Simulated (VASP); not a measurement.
VASP runs on CoAl (CsCl type) share one base input (PBE GGA, plane waves, VASP's PBE PAW potentials (set 64)) and change the settings named in each case.

File KPOINTS:
```
kpoints
0
Gamma
  11 11 11
0 0 0
```

INCAR:
```
SYSTEM = CoAl
PREC = Accurate; ENCUT = 400; LREAL = .False.
LASPH = .True.
EDIFF = 1E-6; NELM = 100; ALGO = Normal
LMAXMIX = 4
ISMEAR = 1; SIGMA = 0.1
GGA = PE
ISIF = 2
LWAVE = .False.; LCHARG = .False.
```

**POSCAR**
```
CoAl
1.0
  2.8600000000   0.0000000000   0.0000000000
  0.0000000000   2.8600000000   0.0000000000
  0.0000000000   0.0000000000   2.8600000000
Al Co
1 1
Cartesian
  1.4300000000   1.4300000000   1.4300000000
  0.0000000000   0.0000000000   0.0000000000
```

POTCAR, in this order: Al Co (PBE.64 set). Program: vasp_std.

```
change                                                                              E(σ→0) (eV/atom)  pressure (GPa)  −TS (eV)
----------------------------------------------------------------------------------  ----------------  --------------  --------
base run                                                                                     -5.9924           -1.84   -0.0006
LDAU = .TRUE., LDAUJ = 0 0, LDAUL = -1 2, LDAUTYPE = 2, LDAUU = 0 1.0                        -5.5509           -3.30   -0.0005
LDAU = .TRUE., LDAUJ = 0 0, LDAUL = -1 2, LDAUTYPE = 2, LDAUU = 0 2.0                        -5.1167           -4.72    0.0000
LDAU = .TRUE., LDAUJ = 0 0, LDAUL = -1 2, LDAUTYPE = 2, LDAUU = 0 3.0                        -4.6903               ?    0.0004
LDAU = .TRUE., LDAUJ = 0 0, LDAUL = -1 2, LDAUTYPE = 2, LDAUU = 0 4.0                        -4.2719           -7.50    0.0005
LDAU = .TRUE., LDAUJ = 0 0, LDAUL = -1 2, LDAUTYPE = 2, LDAUU = 0 5.0                        -3.8620           -8.77    0.0005
LDAU = .TRUE., LDAUJ = 0 0, LDAUL = -1 2, LDAUTYPE = 2, LDAUU = 0 6.0                        -3.4608           -9.82    0.0002
LDAU = .TRUE., LDAUJ = 0 0, LDAUL = -1 2, LDAUTYPE = 2, LDAUU = 0 8.0                        -2.6865          -12.60   -0.0002
LDAU = .TRUE., LDAUJ = 0 0, LDAUL = -1 2, LDAUTYPE = 2, LDAUU = 0 5.0, LMAXMIX = 2           -3.8620           -8.61    0.0005
```

Problem. One entry is withheld; supply it.

Solution. 
- LDAU = .TRUE., LDAUJ = 0 0, LDAUL = -1 2, LDAUTYPE = 2, LDAUU = 0 3.0, pressure (GPa): -6.07

Energies of different potentials, functionals or U values have different zeros. LMAXMIX changes only the density mixing, so the gap between the two pressures at U = 5 eV is scatter from incomplete convergence of the density, not physics.  The base run's pressure lies -0.29 GPa from that at 750 eV (Pulay error).

Left out are runs that ran out of time, are held back, or changed the cell or the kind of run, fixed moments of cells without a moment, rows past the twelfth, gaps on odd meshes, pressures of charged cells and columns that move by less than the noise.

The compound is CoAl in the CsCl type structure. The cell was not relaxed at this level. The run is not spin-polarised, so no magnetic state was tried.
